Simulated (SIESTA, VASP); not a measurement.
An input for SIESTA (GGA PBE, numerical atomic orbitals DZP, PseudoDojo PBE standard norm-conserving potentials (rewritten from UPF to PSML)):

```
# files in the folder: Mn.psml S.psml (PseudoDojo PBE standard)
SystemName  MnS
SystemLabel mns

NumberOfAtoms                4
NumberOfSpecies              2
%block ChemicalSpeciesLabel
  1 25 Mn
  2 16 S
%endblock ChemicalSpeciesLabel
LatticeConstant              1.0 Ang
%block LatticeVectors
     5.220000000    2.610000000    2.610000000
     2.610000000    5.220000000    2.610000000
     2.610000000    2.610000000    5.220000000
%endblock LatticeVectors
AtomicCoordinatesFormat      ScaledCartesian
%block AtomicCoordinatesAndAtomicSpecies
    -0.020352780   -0.026969130    0.029594790  1
     5.150975940    5.240650320    5.204919420  1
     2.637723420    2.627557470    2.620353870  2
     7.891656030    7.818766560    7.805134530  2
%endblock AtomicCoordinatesAndAtomicSpecies

XC.functional                GGA
XC.authors                   PBE
PAO.BasisSize                DZP
PAO.EnergyShift              0.01 Ry
MeshCutoff                   400 Ry
%block kgrid.MonkhorstPack
    4   0   0  0.0
    0   4   0  0.0
    0   0   4  0.0
%endblock kgrid.MonkhorstPack
OccupationFunction           FD
ElectronicTemperature        0.02 eV
Spin                         polarized
%block DM.InitSpin
  1 +5.00
  2 -5.00
  3 +0.00
  4 +0.00
%endblock DM.InitSpin

MaxSCFIterations             150
SCF.Mixer.Method             Broyden
SCF.Mixer.Weight             0.1
SCF.Mixer.History            8
SCF.DM.Tolerance             1.0E-05
Diag.ParallelOverK           true
WriteForces                  true
Charge.Mulliken              end
```

Problem. Translate it to VASP.

Solution. One set of files that does it:

**INCAR**
```
! general
SYSTEM =MnS
PREC   =Accurate
ENCUT  =300
LREAL  =.FALSE.   ! projection in real space or not
LASPH  =.TRUE.   ! aspherical one-centre terms

! electronic loop
EDIFF  =1E-6   ! SCF stop (eV)
NELM   =100
ALGO   =Normal
LMAXMIX=4   ! l cut-off of mixed one-centre charges

! smearing
ISMEAR =-1   ! Fermi-Dirac
SIGMA  =0.02   ! width (eV)

! functional
GGA    =PE   ! PBE

! spin
ISPIN  =2
MAGMOM =5.0 -5.0 2*0.0

! ions
ISIF   =2   ! forces and stress, cell fixed

! output
LWAVE  =.FALSE.
LCHARG =.FALSE.
LORBIT =11
```

**POSCAR**
```
MnS
6.3931680
  0.8164966101   0.4082483051   0.4082483051
  0.4082483051   0.8164966101   0.4082483051
  0.4082483051   0.4082483051   0.8164966101
Mn S
2 2
Direct
 -0.0061000000  -0.0086350000   0.0130370000
  0.4796320000   0.5139900000   0.5003000000
  0.2552930000   0.2513980000   0.2486380000
  0.7711750000   0.7432480000   0.7380250000
```

KPOINTS:
```
Automatic mesh
0
Gamma
4 4 4
0 0 0
```

POTCAR, in this order: Mn_pv S (PBE.64 set). Program: vasp_std.

The two runs describe the same crystal, functional and task. Each code takes its own potentials, basis and convergence tests.

The structure is a typed MnS crystal (Fm-3m). The cell was not relaxed at this level, atoms are displaced from their ideal sites, and it may have been scaled.
